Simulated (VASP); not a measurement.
VASP ran on this input.

File KPOINTS:
```
Automatic mesh
0
Gamma
3 3 3
0 0 0
```

INCAR:
```
SYSTEM = As
PREC = Accurate
ENCUT = 400
EDIFF = 1E-6
NELM = 100
ALGO = Normal
LREAL = .FALSE.
LASPH = .TRUE.
ISMEAR = 0
SIGMA = 0.001
GGA = PE
LMAXMIX = 4
LWAVE = .FALSE.
LCHARG = .FALSE.
ISIF = 2
```

**POSCAR**
```
As
1
    3.7539710000    -1.9176000000     0.0000000000
    3.7539710000     1.9176000000     0.0000000000
    2.7744240000     0.0000000000     3.1736500000
As
2
Direct
  0.2270000000   0.2270000000   0.2270000000
  0.7730000000   0.7730000000   0.7730000000
```

POTCAR, in this order: As (PBE.64 set). Program: vasp_std.

What VASP printed:

standard output:
```
 POSCAR found type information on POSCAR As
 POSCAR found :  1 types and       2 ions
 Reading from existing POTCAR
 Reading from existing POTCAR
 LDA part: xc-table for (Slater+PW92), standard interpolation
 POSCAR, INCAR and KPOINTS ok, starting setup
 WAVECAR not read
 entering main loop
       N       E                     dE             d eps       ncg     rms          rms(c)
DAV:   1     0.218196700955E+02    0.21820E+02   -0.35766E+03   108   0.726E+02
DAV:   2    -0.865700282946E+01   -0.30477E+02   -0.29969E+02   172   0.109E+02
DAV:   3    -0.948269694090E+01   -0.82569E+00   -0.82533E+00   126   0.212E+01
DAV:   4    -0.948573399737E+01   -0.30371E-02   -0.30366E-02   148   0.148E+00
DAV:   5    -0.948573962556E+01   -0.56282E-05   -0.56280E-05   122   0.467E-02    0.304E+00
DAV:   6    -0.947763338373E+01    0.81062E-02   -0.86416E-03   113   0.654E-01    0.181E+00
DAV:   7    -0.947432076800E+01    0.33126E-02   -0.16872E-02   121   0.978E-01    0.866E-02
DAV:   8    -0.947447004034E+01   -0.14927E-03   -0.16136E-03   110   0.294E-01    0.251E-02
DAV:   9    -0.947448957783E+01   -0.19537E-04   -0.74231E-05   116   0.720E-02    0.179E-02
DAV:  10    -0.947449617927E+01   -0.66014E-05   -0.16290E-05   112   0.310E-02    0.197E-03
DAV:  11    -0.947449627988E+01   -0.10060E-06   -0.59879E-07    65   0.522E-03
   1 F= -.94744963E+01 E0= -.94744963E+01  d E =0.000000E+00
```

File OUTCAR:
```
------------------------ aborting loop because EDIFF is reached ----------------------------------------
  FORCE on cell =-STRESS in cart. coord.  units (eV):
  Direction    XX          YY          ZZ          XY          YZ          ZX
  --------------------------------------------------------------------------------------
  Total       -1.0729389      0.2968604      0.1663668      0.0000000      0.0000000     -0.4227883
  in kB      -37.6224964     10.4093813      5.8336361      0.0000000      0.0000000    -14.8250296
  external PRESSURE =      -7.1264930 kB  Pullay stress =       0.0000000 kB
  volume of cell :       45.69
      direct lattice vectors                 reciprocal lattice vectors
     3.753971000 -1.917600000  0.000000000     0.133192292 -0.260742595 -0.116437506
     3.753971000  1.917600000  0.000000000     0.133192292  0.260742595 -0.116437506
     2.774424000  0.000000000  3.173650000     0.000000000  0.000000000  0.315094607
 POSITION                                       TOTAL-FORCE (eV/Angst)
 -----------------------------------------------------------------------------------
      2.33410      0.00000      0.72042        -0.365864      0.000000     -0.112924
      7.94827      0.00000      2.45323         0.365864      0.000000      0.112924
 -----------------------------------------------------------------------------------
    total drift:                               -0.000000      0.000000     -0.000000
  FREE ENERGIE OF THE ION-ELECTRON SYSTEM (eV)
  ---------------------------------------------------
  free  energy   TOTEN  =        -9.4744962799 eV

  energy  without entropy=       -9.4744962799  energy(sigma->0) =       -9.47449628
```
(Selected blocks of OUTCAR.)

Question: Read input and log: which fault does this run have?
A. LEPSILON was set with a meta-GGA
B. a metal was run with a tiny SIGMA on a coarse mesh
C. simple mixing (IMIX = 1) with AMIX above 1 overshoots
D. IBRION is misspelt, so VASP ignores the line and takes its default

Answer: B, a metal was run with a tiny SIGMA on a coarse mesh. The run ends without an error. Against the sound run, the energy per atom (σ→0) decreases by 0.063 eV/atom; the pressure rises by 0.20 GPa; the largest force increases by 0.293 eV/Å.

To mend it, set ISMEAR = 1, set SIGMA = 0.1, correct KPOINTS.
File KPOINTS:
```
Automatic mesh
0
Gamma
9 9 9
0 0 0
```
The mended run (PBE GGA, plane waves, VASP's PBE PAW potentials (set 64)) converges, and its OSZICAR ends with
```
   1 F= -.93493373E+01 E0= -.93493395E+01  d E =0.656882E-05
```

The compound is As in the a7 structure. The cell was not relaxed at this level.
